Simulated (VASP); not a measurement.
These are r2SCAN meta-GGA, VASP's PBE PAW potentials (set 64) (plane waves; VASP) values and carry that method's errors.

Gaps are without spin-orbit coupling. KVF3 was run ferromagnetic, in a cell of one formula unit; the real crystal orders antiferromagnetically.

Question: Order these relaxed crystals by band gap, smallest first: KVF3, Pm-3m (221); CsH, Pm-3m (221); CdTe, P6_3mc (186); Al2O3, R-3c (167).

Answer: CdTe, P6_3mc (186) (1.22 eV), KVF3, Pm-3m (221) (1.58 eV), CsH, Pm-3m (221) (3.15 eV), Al2O3, R-3c (167) (7.18 eV)
